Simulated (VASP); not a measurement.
CdS (zinc blende) is relaxed at rising pressure, each step from the one before. Symmetry mostly holds the structure type, and other phases were not tried. The mesh follows the cell, and a change of mesh leaves a small step in the series.

Input:

CdS has the cubic space group F-43m (No. 216), the zinc blende structure, Pearson symbol cF8. Cell: a = 5.8407 Å, b = 5.8407 Å, c = 5.8407 Å, α = 90.00°, β = 90.00°, γ = 90.00°. Cd on 4a is surrounded by 4 S at 2.529 Å (tetrahedral). S on 4d sees 4 Cd at 2.529 Å (tetrahedral). (Neighbours: up to the widest gap in distance over summed covalent radii, below 1.35, at either atom; cation-cation and far metal-metal contacts left out.)
(The calculation used a cell of 2 atoms; values per cell refer to that cell.)

The numbers are results of PBEsol GGA, VASP's PBE PAW potentials (set 64) (plane waves; VASP), not measurements. Run with 500 eV cut-off, 8×8×8 Γ-centred mesh, Gaussian smearing of 0.050 eV, potentials Cd S.

```
P (GPa)  V (Å³/atom)  H − H(0) (eV/atom)  space group  gap on the mesh (eV)  k-mesh
-------  -----------  ------------------  -----------  --------------------  ------
0              24.91               0.000        F-43m                  1.00   8×8×8
5              23.19               0.748        F-43m                  1.14   8×8×8
10             21.99               1.453        F-43m                  1.25   8×8×8
20             20.28               2.768        F-43m                  1.39   8×8×8
30             19.07               3.994        F-43m                  1.49   9×9×9
45             17.73               5.714        F-43m                  1.59   9×9×9
```

Pressures at which the relaxation failed are left out.

The compound is CdS in the zinc blende structure, a metastable form; wurtzite is the usual one.
